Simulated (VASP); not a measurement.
A periodic (001) film of CdTe (zinc blende) under uniaxial in-plane strain, normal axis and ions relaxed with PBEsol. Gaps from PBEsol in VASP (PAW), over mesh and path in the film cell's folded zone.

Unless said otherwise, spin-orbit coupling is left out, though it shifts the bands of the heavy elements here.

```
strain (%)  gap (eV)
----------  --------
-1             0.604
+1             0.612
```

### Question
Take the line through the two rows and predict the gap at +2 %.

### Answer
The slope is 0.004 eV per cent, which gives 0.608 + (0.004)(+2) = 0.62 eV. The run gave 0.59 eV, -0.03 eV from the line.

The compound is CdTe in the zinc blende structure. The strain is along one in-plane axis, with the other held at its unstrained length. A stress of about 0.3 GPa remains along the normal, so small differences between the gaps are rough.
